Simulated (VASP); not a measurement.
# AgC (Fm-3m) in VASP: vibrations by perturbation theory with LDA

Aim: the vibrations by perturbation theory of AgC with LDA.

Everything below comes from runs of VASP 6.6.1. Logs are shortened: lines on timing, memory, paths and dates and some standing lists are left out, and cuts for length are marked.

## 1. The cell of the first run

It takes space group Fm-3m (No. 225, cubic). The conventional cell has a = 4.531 Å, b = 4.531 Å, c = 4.531 Å, α = 90.00°, β = 90.00°, γ = 90.00°. Within 3.0 Å of Ag (site symmetry m-3m) lie 6 C at 2.27 Å. C (site symmetry m-3m) has 6 Ag at 2.27 Å within 3.0 Å.

## 2. Vibrations by perturbation theory, LDA

The input, INCAR:

```
PREC = Accurate
ENCUT = 520
EDIFF = 1E-8
ISMEAR = -1
SIGMA = 0.27211
LREAL = F
LASPH = T
NELM = 60
ALGO = Normal
ISIF = 2
LWAVE = F
LCHARG = T
GGA = CA
NBANDS = 14
IBRION = 8
NSW = 1
```

The input, KPOINTS:

```
regular mesh
0
Gamma
  12 12 12
```

The input, POSCAR:

```
AgC
1.0
   -2.2655355350      0.0000000000      2.2655355350
    0.0000000000      2.2655355350      2.2655355350
   -2.2655355350      2.2655355350      0.0000000000
Ag C
1 1
Direct
    0.0000000000      0.0000000000      0.0000000000
    0.5000000000      0.5000000000      0.5000000000
```

Potentials or basis: VASP PAW LDA potentials, release 64 (Ag, C).

Launch:

```sh
> cat potpaw_LDA.64/Ag/POTCAR potpaw_LDA.64/C/POTCAR > POTCAR
> mpirun -np 1 vasp_std > vasp.out
```

OUTCAR:

```text
PREC = Accurate
   ENCUT = 520
   EDIFF = 1E-8
   ISMEAR = -1
   LREAL = F
   LASPH = T
   NELM = 60
   ISIF = 2
   GGA = CA
   IBRION = 8
   NSW = 1

 ion  position               nearest neighbor table
   1  0.000  0.000  0.000-   2 2.27   2 2.27   2 2.27   2 2.27   2 2.27   2 2.27
   2  0.500  0.500  0.500-   1 2.27   1 2.27   1 2.27   1 2.27   1 2.27   1 2.27

  LATTYP: Found a face centered cubic cell.
 ALAT       =     4.5310710700

  Lattice vectors:

 A1 = (  -2.2655355350,   0.0000000000,   2.2655355350)
 A2 = (   0.0000000000,   2.2655355350,   2.2655355350)
 A3 = (  -2.2655355350,   2.2655355350,   0.0000000000)

Analysis of symmetry for initial positions (statically):
=====================================================================
 Subroutine PRICEL returns:
 Original cell was already a primitive cell.

 Routine SETGRP: Setting up the symmetry group for a
 face centered cubic supercell.

 Subroutine GETGRP returns: Found 48 space group operations
 (whereof 48 operations were pure point group operations)
 out of a pool of 48 trial point group operations.

The static configuration has the point symmetry O_h .

Analysis of symmetry for dynamics (positions and initial velocities):
=====================================================================
 Subroutine PRICEL returns:
 Original cell was already a primitive cell.

 Routine SETGRP: Setting up the symmetry group for a
 face centered cubic supercell.

 Subroutine GETGRP returns: Found 48 space group operations
 (whereof 48 operations were pure point group operations)
 out of a pool of 48 trial point group operations.

The dynamic configuration has the point symmetry O_h .

 Subroutine INISYM returns: Found 48 space group operations
 (whereof 48 operations are pure point group operations),
 and found     1 'primitive' translations

----------------------------------------------------------------------------------------

[... 567 lines left out ...]

 VOLUME and BASIS-vectors are now :
 -----------------------------------------------------------------------------
  energy-cutoff  :      520.00
  volume of cell :       23.26
      direct lattice vectors                 reciprocal lattice vectors
    -2.265535535  0.000000000  2.265535535    -0.220698370 -0.220698370  0.220698370
     0.000000000  2.265535535  2.265535535     0.220698370  0.220698370  0.220698370
    -2.265535535  2.265535535  0.000000000    -0.220698370  0.220698370 -0.220698370

 POSITION                                       TOTAL-FORCE (eV/Angst)
 -----------------------------------------------------------------------------------
      0.00000      0.00000      0.00000        -0.000000     -0.000000      0.000000
     -2.26554      2.26554      2.26554         0.000000      0.000000     -0.000000
 -----------------------------------------------------------------------------------
    total drift:                                0.000000      0.000000     -0.000000

  FREE ENERGIE OF THE ION-ELECTRON SYSTEM (eV)
  ---------------------------------------------------
  free  energy   TOTEN  =        -9.6704083872 eV

  energy  without entropy=       -9.4079003507  energy(sigma->0) =       -9.53915437

[... ionic steps 2 to 3 ...]

--------------------------------------- Ionic step        4  -------------------------------------------

------------------------ aborting loop because EDIFF is reached ----------------------------------------

[... ionic steps 5 to 6 ...]

--------------------------------------- Ionic step        7  -------------------------------------------

 Free energy of the ion-electron system (eV)
  ---------------------------------------------------
  ---------------------------------------------------
  free energy    TOTEN  =        -0.10618382 eV

  energy without entropy =       -0.10618383

------------------------ aborting loop because EDIFF is reached ----------------------------------------

 INTERNAL STRAIN TENSOR  FOR ION    2  DIRECTION 1   (eV/Angst):
 -----------------------------------------------------------------------------
     0.01588  0.00000  0.00000
    -0.00000 -0.01240  0.00000
     0.00000  0.00000 -0.01240

 INTERNAL STRAIN TENSOR FOR ION    2 for displacements in x,y,z  (eV/Angst):
          X           Y           Z          XY          YZ          ZX
  --------------------------------------------------------------------------------
  x     0.00000     0.00000     0.00000     0.00000     0.00000     0.00000
  y     0.00000     0.00000     0.00000     0.00000     0.00000     0.00000
  z     0.00000     0.00000     0.00000     0.00000     0.00000     0.00000

 SECOND DERIVATIVES (NOT SYMMETRIZED)
 ------------------------------------
               1X          1Y          1Z          2X          2Y          2Z
  1X    -2.452171    0.000000    0.000000    2.452171    0.000000    0.000000
  1Y     0.000000   -2.452171    0.000000    0.000000    2.452171    0.000000
  1Z     0.000000    0.000000   -2.452171    0.000000    0.000000    2.452171
  2X     2.452282    0.000000    0.000000   -2.452282    0.000000    0.000000
  2Y     0.000000    2.452282    0.000000    0.000000   -2.452282    0.000000
  2Z     0.000000    0.000000    2.452282    0.000000    0.000000   -2.452282

 Eigenvectors and eigenvalues of the dynamical matrix
 ----------------------------------------------------

   1 f  =    7.446816 THz    46.789726 2PiTHz  248.399053 cm-1    30.797544 meV
             X         Y         Z           dx          dy          dz
      0.000000  0.000000  0.000000     0.000000    0.316526    0.000000
     -2.265536  2.265536  2.265536     0.000000   -0.948584    0.000000
[... 21 lines left out ...]
   6 f/i=    0.000051 THz     0.000320 2PiTHz    0.001701 cm-1     0.000211 meV
             X         Y         Z           dx          dy          dz
      0.000000  0.000000  0.000000     0.000000   -0.948584    0.000000
     -2.265536  2.265536  2.265536     0.000000   -0.316526    0.000000

--------------------------------------------------------------------------------------------------------

 ELASTIC MODULI CONTR FROM IONIC RELAXATION (kBar)
 Direction    XX          YY          ZZ          XY          YZ          ZX
 --------------------------------------------------------------------------------
 XX           0.0000      0.0000      0.0000      0.0000      0.0000      0.0000
 YY           0.0000      0.0000      0.0000      0.0000      0.0000      0.0000
 ZZ           0.0000      0.0000      0.0000      0.0000      0.0000      0.0000
 XY           0.0000      0.0000      0.0000      0.0000      0.0000      0.0000
 YZ           0.0000      0.0000      0.0000      0.0000      0.0000      0.0000
 ZX           0.0000      0.0000      0.0000      0.0000      0.0000      0.0000
 --------------------------------------------------------------------------------
```

OSZICAR:

```text
N       E                     dE             d eps       ncg     rms          rms(c)
DAV:   1     0.661976354304E+02    0.66198E+02   -0.72525E+03  2024   0.986E+02
DAV:   2    -0.101004310325E+02   -0.76298E+02   -0.70667E+02  2466   0.223E+02
DAV:   3    -0.119583466608E+02   -0.18579E+01   -0.18411E+01  2250   0.351E+01
[... 39 lines left out ...]
RMM:   4    -0.106197708475E+00   -0.30908E-03   -0.75673E-05  7061   0.525E-02    0.123E-02
RMM:   5    -0.106182567540E+00    0.15141E-04   -0.10578E-06  7287   0.856E-03    0.925E-04
RMM:   6    -0.106183552901E+00   -0.98536E-06   -0.11827E-07  7417   0.106E-03    0.450E-04
RMM:   7    -0.106183817092E+00   -0.26419E-06    0.50456E-08  7440   0.391E-04    0.166E-04
RMM:   8    -0.106183819475E+00   -0.23833E-08   -0.15537E-08  7511   0.109E-04    0.557E-05
 Linear response finished
```

stdout:

```text
POSCAR found type information on POSCAR AgC
 POSCAR found :  2 types and       2 ions
 scaLAPACK will be used
 LDA part: xc-table for (Slater(with rela. corr.)+CA(PZ))
 , standard interpolation
 POSCAR, INCAR and KPOINTS ok, starting setup
 FFT: planning ... GRIDC
 FFT: planning ... GRID_SOFT
 FFT: planning ... GRID
 WAVECAR not read
 entering main loop
 Linear response reoptimize wavefunctions to high precision
 Linear response DOF=           2
 Linear response progress:
 first order change of Fermi-energy  -0.24438E-03
 force on displaced ion       1 direction 1 :  -2.452   0.000   0.000
 Linear response progress:
 first order change of Fermi-energy   0.18882E-05
 force on displaced ion       2 direction 1 :  -2.452   0.000   0.000
 Linear response finished
```

Run time: 1.7 min. Hardware: 1 thread of Intel Xeon 8259CL, shared host; peak memory 0.25 GiB.

What came out:

```yaml
Highest_phonon_frequency_at_Γ: 248 cm⁻¹
```

Phonon frequencies in cm⁻¹ (negative: imaginary):
```
              q point        frequencies
(0.000, 0.000, 0.000)  0 0 0 248 248 248
```

Caveat: so wide a smearing shifts energies and pressures.
